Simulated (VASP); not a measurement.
Given:

```yaml
crystal:
  lattice:
    - [5.40765, 0.00000, 0.00000]
    - [2.70382, 4.68316, 0.00000]
    - [0.00000, 0.00000, 20.71061]
  atoms:
    - { symbol: Rh, position: [0.00000, 0.00000, 0.34274] }
    - { symbol: Rh, position: [0.50000, 0.00000, 0.34274] }
    - { symbol: Rh, position: [0.00000, 0.50000, 0.34274] }
    - { symbol: Rh, position: [0.50000, 0.50000, 0.34274] }
    - { symbol: Rh, position: [0.16667, 0.16667, 0.44781] }
    - { symbol: Rh, position: [0.66667, 0.16667, 0.44781] }
    - { symbol: Rh, position: [0.16667, 0.66667, 0.44781] }
    - { symbol: Rh, position: [0.66667, 0.66667, 0.44781] }
    - { symbol: Rh, position: [0.83333, 0.33333, 0.55219] }
    - { symbol: Rh, position: [0.33333, 0.33333, 0.55219] }
    - { symbol: Rh, position: [0.83333, 0.83333, 0.55219] }
    - { symbol: Rh, position: [0.33333, 0.83333, 0.55219] }
    - { symbol: Rh, position: [0.00000, 0.00000, 0.65726] }
    - { symbol: Rh, position: [0.50000, 0.00000, 0.65726] }
    - { symbol: Rh, position: [0.00000, 0.50000, 0.65726] }
    - { symbol: Rh, position: [0.50000, 0.50000, 0.65726] }
```

Calculation: PBE GGA, VASP's PBE PAW potentials (set 64) (plane waves; VASP). Numerical set-up: PREC = Normal, 400 eV cut-off, 6×6×1 Γ-centred mesh, first-order Methfessel-Paxton smearing of 0.10 eV, potentials Rh.

**Question.** Predict the energy per atom (σ→0), band gap (on the k-mesh) with the smallest direct gap where there is one.

**Answer.** 
```
Item                                                         Value
------------------------  ----------------------------------------
band gap (on the k-mesh)  none (metal, semimetal or under 0.01 eV)
energy per atom (σ→0)                               -6.871 eV/atom
```

Total energies compare only between runs with the same potentials, cut-off and functional.

The cell is a thin slab with vacuum, built from Rh (fcc): (111) face.
